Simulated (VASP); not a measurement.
All values below come from PBEsol GGA with spin-orbit coupling, VASP's PBE PAW potentials (set 64) (plane waves; VASP 6.6.1).

VASP ran on this input.

**KPOINTS**
```
Automatic mesh
0
Gamma
4 4 4
0 0 0
```

**INCAR**
```
ALGO = Normal
EDIFF = 1E-6
ENCUT = 300
GGA = PS
GGA_COMPAT = .False.
ISIF = 2
ISMEAR = -1
LASPH = .True.
LCHARG = .False.
LMAXMIX = 4
LNONCOLLINEAR = .True.
LORBIT = 11
LREAL = .False.
LSORBIT = .True.
LWAVE = .False.
MAGMOM = 12*0.0
NELM = 100
PREC = Accurate
SIGMA = 0.136
SYSTEM = YGe
```

**POSCAR**
```
YGe
1
    2.1412800000    -5.3622000000     0.0000000000
    2.1412800000     5.3622000000     0.0000000000
    0.0000000000     0.0000000000     3.9546000000
Y Ge
2 2
Direct
  0.1432840000   0.8714510000   0.2486220000
  0.8660000000   0.1446020000   0.7433660000
  0.4177620000   0.5850120000   0.2709150000
  0.5729550000   0.3989360000   0.7370970000
```

POTCAR, in this order: Y_sv Ge_d (PBE.64 set). Program: vasp_ncl.

Output of the run:

File OUTCAR:
```
 ion  position               nearest neighbor table
   1  0.143  0.871  0.249-   4 2.86   4 2.93   4 3.00   3 3.01   4 3.06   3 3.17   3 3.20   2 3.54
                             2 3.56   2 3.77   2 3.78   2 3.79   2 3.80
   2  0.866  0.145  0.743-   3 2.89   3 2.92   4 2.94   3 3.04   3 3.06   4 3.18   4 3.29   1 3.54
                             1 3.56   1 3.77   1 3.78   1 3.79   1 3.80
   3  0.418  0.585  0.271-   4 2.60   4 2.79   2 2.89   2 2.92   1 3.01   2 3.04   2 3.06   1 3.17
                             1 3.20
   4  0.573  0.399  0.737-   3 2.60   3 2.79   1 2.86   1 2.93   2 2.94   1 3.00   1 3.06   2 3.18
                             2 3.29
  LATTYP: Found a base centered orthorhombic cell.
 ALAT       =     4.2825600000
 B/A-ratio  =     2.5042030935
 C/A-ratio  =     0.9234196369
 Subroutine PRICEL returns:
 Original cell was already a primitive cell.
 Subroutine GETGRP returns: Found  1 space group operations
The static configuration has the point symmetry C_1 .
The dynamic configuration has the point symmetry C_1 .
The overall configuration has the point symmetry C_1 .
 Subroutine INISYM returns: Found  1 space group operations
 Subroutine IBZKPT returns following result:
 Found     64 irreducible k-points:

 Following reciprocal coordinates:
            Coordinates               Weight
...
```

### OSZICAR
```
       N       E                     dE             d eps       ncg     rms          rms(c)
DAV:   1     0.462523970671E+03    0.46252E+03   -0.17317E+04  9540   0.254E+03
DAV:   2     0.582111074556E+02   -0.40431E+03   -0.39176E+03  7680   0.728E+02
DAV:   3    -0.204474396168E+02   -0.78659E+02   -0.76743E+02  8832   0.197E+02
DAV:   4    -0.285061898449E+02   -0.80588E+01   -0.79703E+01 11576   0.620E+01
DAV:   5    -0.288663724459E+02   -0.36018E+00   -0.35895E+00 11408   0.110E+01    0.403E+01
DAV:   6    -0.276317794475E+02    0.12346E+01   -0.28964E+00 12380   0.833E+00    0.271E+01
DAV:   7    -0.275132468061E+02    0.11853E+00   -0.21701E+00 10812   0.877E+00    0.810E+00
DAV:   8    -0.275023935060E+02    0.10853E-01   -0.28632E-01 11352   0.557E+00    0.259E+00
DAV:   9    -0.274846245894E+02    0.17769E-01   -0.12048E-01 11004   0.283E+00    0.666E-01
DAV:  10    -0.274845431655E+02    0.81424E-04   -0.17803E-02 10560   0.150E+00    0.185E-01
DAV:  11    -0.274845392732E+02    0.38923E-05   -0.12224E-03 10628   0.353E-01    0.525E-02
DAV:  12    -0.274845404352E+02   -0.11620E-05   -0.84516E-05 11620   0.944E-02    0.208E-02
DAV:  13    -0.274845396626E+02    0.77263E-06   -0.71672E-06  9656   0.293E-02
   1 F= -.27484540E+02 E0= -.27429687E+02  d E =-.109706E+00  mag=    -0.0000     0.0000    -0.0000
```

**OUTCAR**
```
------------------------ aborting loop because EDIFF is reached ----------------------------------------
  FORCE on cell =-STRESS in cart. coord.  units (eV):
  Direction    XX          YY          ZZ          XY          YZ          ZX
  --------------------------------------------------------------------------------------
  Total       -1.5760778     -1.7348735     -1.0840477      0.0681362     -0.0704655      0.0457721
  in kB      -27.8060440    -30.6076064    -19.1253750      1.2020973     -1.2431920      0.8075371
  external PRESSURE =     -25.8463418 kB  Pullay stress =       0.0000000 kB
  volume of cell :       90.81
      direct lattice vectors                 reciprocal lattice vectors
     2.141280000 -5.362200000  0.000000000     0.233505193 -0.093245310  0.000000000
     2.141280000  5.362200000  0.000000000     0.233505193  0.093245310  0.000000000
     0.000000000  0.000000000  3.954600000     0.000000000  0.000000000  0.252870075
 POSITION                                       TOTAL-FORCE (eV/Angst)
 -----------------------------------------------------------------------------------
      2.17283      3.90458      0.98320        -0.522822     -0.122507     -0.142207
      2.16398     -3.86828      2.93972        -0.123636     -0.117429      0.402749
      2.14722      0.89683      1.07136         0.087010      0.077919     -0.688340
      2.08109     -0.93312      2.91492         0.559449      0.162016      0.427799
 -----------------------------------------------------------------------------------
    total drift:                                0.000784     -0.001219     -0.000277
  FREE ENERGIE OF THE ION-ELECTRON SYSTEM (eV)
  ---------------------------------------------------
  free  energy   TOTEN  =       -27.4845396626 eV

  energy  without entropy=      -27.3748339307  energy(sigma->0) =      -27.42968680

 total charge

# of ion       s       p       d       f       tot
--------------------------------------------------
    1        2.178   6.348   1.051   0.027   9.603
    2        2.179   6.344   1.045   0.026   9.594
    3        1.135   1.261  10.005   0.000  12.401
    4        1.137   1.265  10.006   0.000  12.408
--------------------------------------------------
tot          6.629  15.217  22.106   0.053  44.006

 magnetization (x)

# of ion       s       p       d       f       tot
--------------------------------------------------
    1        0.000  -0.000  -0.000   0.000  -0.000
    2       -0.000   0.000   0.000  -0.000   0.000
    3       -0.000  -0.000   0.000   0.000  -0.000
    4       -0.000   0.000   0.000   0.000  -0.000
--------------------------------------------------
tot         -0.000  -0.000  -0.000   0.000  -0.000

 magnetization (y)

# of ion       s       p       d       f       tot
--------------------------------------------------
    1       -0.000  -0.000  -0.000  -0.000  -0.000
    2        0.000  -0.000  -0.000  -0.000  -0.000
    3       -0.000  -0.000   0.000   0.000  -0.000
    4        0.000   0.000   0.000   0.000   0.000
--------------------------------------------------
tot          0.000  -0.000  -0.000  -0.000  -0.000

 magnetization (z)

# of ion       s       p       d       f       tot
--------------------------------------------------
    1        0.000  -0.000  -0.000   0.000  -0.000
    2       -0.000   0.000   0.000   0.000   0.000
    3       -0.000  -0.000   0.000   0.000  -0.000
    4       -0.000  -0.000  -0.000   0.000  -0.000
--------------------------------------------------
tot         -0.000  -0.000   0.000   0.000  -0.000

 Ion:    1  E_soc:     -0.0974625

 Ion:    2  E_soc:     -0.0974414

 Ion:    3  E_soc:     -0.0190634

 Ion:    4  E_soc:     -0.0190699
```
(Selected blocks of OUTCAR.)

At this cut-off the stress carries a Pulay error, which pulls relaxed volumes low.

The structure comes from a computed database's YGe entry; how it stands against other phases isn't given here. The cell was not relaxed at this level, atoms are displaced from their ideal sites. The k-mesh is coarse (spacing up to 0.40 per Å, 2π included), so the numbers may not be converged in it. The run is one of a series of settings (GGA_COMPAT = .FALSE., LNONCOLLINEAR = .TRUE., LSORBIT = .TRUE., MAGMOM = 0.0 0.0 0.0 0.0 0.0 0.0 0.0 0.0 0.0 0.0 0.0 0.0, program vasp_ncl against the base run), some of them coarse on purpose.
